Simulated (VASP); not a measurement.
# Ag in VASP: electric field gradients with PBE

Aim: the electric field gradients of Ag with PBE.

Everything below comes from runs of VASP 6.6.1. Logs are shortened: lines on timing, memory, paths and dates and some standing lists are left out, and cuts for length are marked.

## 1. The cell of the first run

The cell holds a slab with vacuum, 7 atoms: a = 2.889 Å, b = 2.889 Å, c = 34.153 Å, α = 90.00°, β = 90.00°, γ = 60.00°.

## 2. Electric field gradients, PBE

INCAR

```
ALGO = Normal
EDIFF = 1E-8
ENCUT = 520
GGA = PE
ISIF = 2
ISMEAR = -1
LASPH = True
LCHARG = False
LEFG = True
LREAL = False
LWAVE = False
NBANDS = 48
NELM = 60
PREC = Accurate
SIGMA = 0.05
```

KPOINTS

```
k-points
0
Gamma
  18 18 1
```

POSCAR

```
Ag
1.0
    2.8888847545      0.0000000000      0.0000000000
    1.4444423773      2.5018475860      0.0000000000
    0.0000000000      0.0000000000     34.1525871486
Ag
7
Direct
    0.0000000000      0.0000000000      0.7102088196
    0.6666666667      0.6666666667      0.6395001218
    0.3333333333      0.3333333333      0.5690654710
    0.0000000000      0.0000000000      0.5000000000
    0.6666666667      0.6666666667      0.4309345290
    0.3333333333      0.3333333333      0.3604998782
    0.0000000000      0.0000000000      0.2897911804
```

Potentials or basis: VASP PAW PBE potentials, release 64 (Ag).

Command:

```console
> cat potpaw_PBE.64/Ag/POTCAR > POTCAR
> mpirun -np 1 vasp_std > vasp.out
```

OUTCAR:

```text
EDIFF = 1E-8
   ENCUT = 520
   GGA = PE
   ISIF = 2
   ISMEAR = -1
   LASPH = True
   LREAL = False
   NELM = 60
   PREC = Accurate

 ion  position               nearest neighbor table
   1  0.000  0.000  0.710-   2 2.93   2 2.93   2 2.93
   2  0.667  0.667  0.640-   3 2.93   3 2.93   3 2.93   1 2.93   1 2.93   1 2.93
   3  0.333  0.333  0.569-   4 2.89   4 2.89   4 2.89   2 2.93   2 2.93   2 2.93
   4  0.000  0.000  0.500-   3 2.89   5 2.89   5 2.89   3 2.89   3 2.89   5 2.89
   5  0.667  0.667  0.431-   4 2.89   4 2.89   4 2.89   6 2.93   6 2.93   6 2.93
   6  0.333  0.333  0.360-   5 2.93   5 2.93   5 2.93   7 2.93   7 2.93   7 2.93
   7  0.000  0.000  0.290-   6 2.93   6 2.93   6 2.93

  LATTYP: Found a hexagonal cell.
 ALAT       =     2.8888847545
 C/A-ratio  =    11.8220663165

  Lattice vectors:

 A1 = (  -1.4444423773,  -2.5018475860,   0.0000000000)
 A2 = (   2.8888847545,   0.0000000000,   0.0000000000)
 A3 = (   0.0000000000,   0.0000000000,  34.1525871486)

Analysis of symmetry for initial positions (statically):
=====================================================================
 Subroutine PRICEL returns:
 Original cell was already a primitive cell.

 Routine SETGRP: Setting up the symmetry group for a
 hexagonal supercell.

 Subroutine GETGRP returns: Found 12 space group operations
 (whereof 12 operations were pure point group operations)
 out of a pool of 24 trial point group operations.

The static configuration has the point symmetry D_3d.

Analysis of symmetry for dynamics (positions and initial velocities):
=====================================================================
 Subroutine PRICEL returns:
 Original cell was already a primitive cell.

 Routine SETGRP: Setting up the symmetry group for a
 hexagonal supercell.

 Subroutine GETGRP returns: Found 12 space group operations
 (whereof 12 operations were pure point group operations)
 out of a pool of 24 trial point group operations.

The dynamic configuration has the point symmetry D_3d.

 Subroutine INISYM returns: Found 12 space group operations
 (whereof 12 operations are pure point group operations),
 and found     1 'primitive' translations

----------------------------------------------------------------------------------------

                                     Primitive cell

  volume of cell :     246.8395

  direct lattice vectors                    reciprocal lattice vectors
     2.888884754  0.000000000  0.000000000     0.346154342 -0.199852302  0.000000000
     1.444442377  2.501847586  0.000000000     0.000000000  0.399704605  0.000000000
     0.000000000  0.000000000 34.152587149     0.000000000  0.000000000  0.029280359

  length of vectors
     2.888884754  2.888884755 34.152587149     0.399704605  0.399704605  0.029280359

  position of ions in fractional coordinates (direct lattice)
     0.000000000  0.000000000  0.710208820
     0.666666667  0.666666667  0.639500122
     0.333333333  0.333333333  0.569065471
     0.000000000  0.000000000  0.500000000
     0.666666667  0.666666667  0.430934529
     0.333333333  0.333333333  0.360499878
     0.000000000  0.000000000  0.289791180

  ion indices of the primitive-cell ions
   primitive index   ion index
                 1           1
                 2           2
                 3           3
                 4           4
                 5           5
                 6           6
                 7           7

----------------------------------------------------------------------------------------

[... 64 lines left out ...]
   LNONCOLLINEAR =      F non collinear calculations
   LSORBIT =      F    spin-orbit coupling
   LASPH  =      T    aspherical Exc in radial PAW
   ENCUT  =  520.0 eV  38.22 Ry    6.18 a.u.   5.37  5.37 63.50*2*pi/ulx,y,z
   NELM   =     60;   NELMIN=  2; NELMDL= -5     # of ELM steps
   EDIFF  = 0.1E-07   stopping-criterion for ELM
   LREAL  =      F    real-space projection
   EDIFFG = 0.1E-06   stopping-criterion for IOM
   NSW    =      0    number of steps for IOM
   IBRION =     -1    ionic relax: 0-MD 1-quasi-New 2-CG
   NFREE  =      0    steps in history (QN), initial steepest desc. (CG)
   ISIF   =      2    stress and relaxation
   ISYM   =      2    0-nonsym 1-usesym 2-fastsym
   POTIM  = 0.5000    time-step for ionic-motion
   TEBEG  =    0.0;   TEEND  =   0.0 temperature during run
   PSTRESS=    0.0 pullay stress
   NELECT =      77.0000    total number of electrons
   NUPDOWN=      -1.0000    fix difference up-down
   EMIN   =  10.00;   EMAX   =-10.00  energy-range for DOS
   EFERMI =   0.00;   METHOD = LEGACY
   ISMEAR =    -1;   SIGMA  =   0.05  broadening in eV -4-tet -1-fermi 0-gaus
   EFERMI_NEDOS =   21; number of points for ismear=-14 and -15
   IALGO  =     38    algorithm
   IMIX   =      4    mixing-type and parameters
     AMIX     =   0.40;   BMIX     =  1.00
     AMIX_MAG =   1.60;   BMIX_MAG =  1.00
  volume/ion in A,a.u.               =      35.26       237.97
  Fermi-wavevector in a.u.,A,eV,Ry     =   1.110283  2.098130 16.772274  1.232727
  Thomas-Fermi vector in A             =   2.246832
   LORBIT       =      0    0 simple, 1 ext, 2 COOP (PROOUT), +10 PAW based schemes
   GGA     = PE    functional components
   LHFCALC =     F    Hartree Fock is set to
   AEXX    =    0.0000 exact exchange contribution
   IVDW    =     0    specifies the selected vdW correction
   LEPSILON=     F    determine dielectric tensor
   LRPA    =     F    only Hartree local field effects (RPA)
 non-spin polarized calculation
  energy-cutoff  :      520.00
  volume of cell :      246.84
 maximum number of plane-waves:      6775
 NGX is ok and might be reduce to    24
   NGX = 11   NGY = 11   NGZ =127

 number of electron      76.9999998 magnetization

 Free energy of the ion-electron system (eV)
  ---------------------------------------------------
  ext. energy  EPLUGINS =         0.00000000
  ---------------------------------------------------
  free energy    TOTEN  =       -18.32689276 eV

  energy without entropy =      -18.30706626  energy(sigma->0) =      -18.31697951

 E-fermi :   1.8161     XC(G=0):  -6.4367

 val. band max:        1.8050525595   @ k =   0.4444   0.1111   0.0000
 cond. band min:       1.8299699700   @ k =   0.2778   0.1111   0.0000
 fundamental gap:      0.0249174106
 Fermi energy:         1.8161407917

 k-point     1 :       0.0000    0.0000    0.0000
  band No.  band energies     occupation
      1      -5.7804      2.00000
      2      -5.3427      2.00000
      3      -4.8488      2.00000
      4      -4.5466      2.00000
      5      -4.4929      2.00000
      6      -4.2962      2.00000
[... 1213 lines left out ...]
     47       8.0921      0.00000
     48       9.0940      0.00000

 [... further k-points ...]

------------------------ aborting loop because EDIFF is reached ----------------------------------------

  FORCE on cell =-STRESS in cart. coord.  units (eV):
  Direction    XX          YY          ZZ          XY          YZ          ZX
  --------------------------------------------------------------------------------------
  -------------------------------------------------------------------------------------
  Total        1.7832963      1.7832963      0.7052724      0.0000000      0.0000000      0.0000000
  in kB       11.5749579     11.5749579      4.5777575      0.0000000      0.0000000      0.0000000
  external PRESSURE =       9.2425578 kB  Pullay stress =       0.0000000 kB

 VOLUME and BASIS-vectors are now :
 -----------------------------------------------------------------------------
  energy-cutoff  :      520.00
  volume of cell :      246.84
      direct lattice vectors                 reciprocal lattice vectors
     2.888884754  0.000000000  0.000000000     0.346154342 -0.199852302  0.000000000
     1.444442377  2.501847586  0.000000000     0.000000000  0.399704605  0.000000000
     0.000000000  0.000000000 34.152587149     0.000000000  0.000000000  0.029280359

 POSITION                                       TOTAL-FORCE (eV/Angst)
 -----------------------------------------------------------------------------------
      0.00000      0.00000     24.25547        -0.000000      0.000000     -0.005924
      2.88888      1.66790     21.84058        -0.000000      0.000000      0.006495
      1.44444      0.83395     19.43506         0.000000      0.000000      0.167240
      0.00000      0.00000     17.07629        -0.000000      0.000000      0.000000
      2.88888      1.66790     14.71753         0.000000     -0.000000     -0.167240
      1.44444      0.83395     12.31200        -0.000000      0.000000     -0.006495
      0.00000      0.00000      9.89712        -0.000000      0.000000      0.005924
 -----------------------------------------------------------------------------------
    total drift:                                0.000000     -0.000000      0.000000

  FREE ENERGIE OF THE ION-ELECTRON SYSTEM (eV)
  ---------------------------------------------------
  free  energy   TOTEN  =       -18.3268927631 eV

  energy  without entropy=      -18.3070662631  energy(sigma->0) =      -18.31697951

 Electric field gradients (V/A^2)
---------------------------------------------------------------------
 ion       V_xx      V_yy      V_zz      V_xy      V_xz      V_yz
---------------------------------------------------------------------
   1     -25.995   -25.995    51.990     0.000     0.000     0.000
   2      -7.034    -7.034    14.068     0.000    -0.000    -0.000
   3      -5.903    -5.904    11.807     0.000     0.000     0.000
   4      -0.526    -0.526     1.052     0.000     0.000     0.000
   5      -5.903    -5.904    11.807     0.000     0.000     0.000
   6      -7.034    -7.034    14.068     0.000    -0.000    -0.000
   7     -25.995   -25.995    51.990     0.000     0.000     0.000
---------------------------------------------------------------------

 Electric field gradients after diagonalization (V/A^2)
 (convention: |V_zz| > |V_xx| > |V_yy|)
----------------------------------------------------------------------
 ion       V_xx      V_yy      V_zz     asymmetry (V_yy - V_xx)/ V_zz
----------------------------------------------------------------------
   1     -25.996   -25.995    51.990       0.000
   2      -7.034    -7.033    14.068       0.000
   3      -5.904    -5.903    11.807       0.000
   4      -0.527    -0.526     1.052       0.001
   5      -5.904    -5.903    11.807       0.000
   6      -7.034    -7.033    14.068       0.000
   7     -25.996   -25.995    51.990       0.000
----------------------------------------------------------------------

           NMR quadrupolar parameters

 Cq : quadrupolar parameter    Cq=e*Q*V_zz/h
 eta: asymmetry parameters     (V_yy - V_xx)/ V_zz
 Q  : nuclear electric quadrupole moment in mb (millibarn)
----------------------------------------------------------------------
 ion       Cq(MHz)       eta       Q (mb)
----------------------------------------------------------------------
   1       0.126       0.000       1.000
   2       0.034       0.000       1.000
   3       0.029       0.000       1.000
   4       0.003       0.001       1.000
   5       0.029       0.000       1.000
   6       0.034       0.000       1.000
   7       0.126       0.000       1.000
----------------------------------------------------------------------
```

It took 13 min on 1 thread of Intel Xeon Platinum 8259CL at 2.50GHz (Skylake/Cascade Lake), shared host; peak memory 0.57 GiB.

What came out:

| Quantity | Value |
| --- | --- |
| Free energy | -18.3269 eV |
| Largest force | 0.167 eV/Å |

Forces on the atoms (eV/Å):
```
Ag   0.000  0.000 -0.006
Ag   0.000  0.000  0.006
Ag   0.000  0.000  0.167
Ag   0.000  0.000  0.000
Ag   0.000  0.000 -0.167
Ag   0.000  0.000 -0.006
Ag   0.000  0.000  0.006
```

Levels at points of the mesh, in eV from the Fermi level:
| k point | band 35 | band 36 | band 37 | band 38 | band 39 | band 40 | band 41 | band 42 | band 43 | band 44 |
| --- | --- | --- | --- | --- | --- | --- | --- | --- | --- | --- |
| (0.00, 0.00, 0.00) | -3.31 | -3.31 | -3.15 | -3.15 | -3.05 | -3.05 | -2.06 | -0.50 | -0.02 | 3.82 |
| (0.50, 0.00, 0.00) | -2.73 | -0.16 | 0.34 | 0.77 | 1.10 | 1.35 | 1.54 | 1.60 | 3.72 | 4.12 |

Electric field gradients, principal values (V/Å²):
```csv
atom,least,middle,greatest (by size)
1 Ag,-25.995,-25.996,51.990
2 Ag,-7.033,-7.034,14.068
3 Ag,-5.903,-5.904,11.807
4 Ag,-0.526,-0.527,1.052
5 Ag,-5.903,-5.904,11.807
6 Ag,-7.033,-7.034,14.068
7 Ag,-25.995,-25.996,51.990
```

Caveat: without QUAD_EFG the Cq values of the log hold for a quadrupole moment of 1 mb, not for the nuclei.
